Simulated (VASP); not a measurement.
Consider the following.

```
CELL_PARAMETERS angstrom
     -1.65257     1.65257     1.65257
      1.65257    -1.65257     1.65257
      1.65257     1.65257    -1.65257
ATOMIC_POSITIONS crystal
  Ta 0.00000 0.00000 0.00000
```

These are r2SCAN meta-GGA, VASP's PBE PAW potentials (set 64) (plane waves; VASP) values and carry that method's errors. Run with 480 eV cut-off, 14×14×14 Γ-centred mesh, first-order Methfessel-Paxton smearing of 0.10 eV, potentials Ta_pv.

Stress in GPa, positive for a compressed cell; the cube axes lie along x, y and z, and the ions stay on their sites.

```
strain                        σxx    σyy    σzz
--------------------------  -----  -----  -----
none                         0.05   0.05   0.05
εzz = -0.5 %                 1.03   1.03   1.46
εxx = +0.5 %                -1.37  -0.87  -0.87
εxx = -1.5 %, εyy = -1.5 %   7.84   7.84   5.60
εxx = -0.5 %                 1.46   1.03   1.03
```

**Question.** Fit C11 and C12 to these rows, and predict the stress for εxx = -4.0 %, εyy = -4.0 %.

**Answer.** Least squares on Δσ_i = −C11 ε_i − C12 (ε_j + ε_k) over all components shown gives C11 = 324 GPa and C12 = 189 GPa, and so σxx, σyy, σzz = 20.55, 20.55, 15.16 GPa. The run gave 22.99, 22.99, 16.00 GPa; the difference holds the non-linear terms and numerical noise. The fitted constants are effective values, weighted towards the 1.5 % biaxial strain, and not the small-strain elastic constants of Ta: the ±0.5 % rows alone give a clearly lower C11.

Left out are shears, moved atoms, failed runs and, from the fit, strains over 2.5 %.

The compound is Ta in the bcc structure.
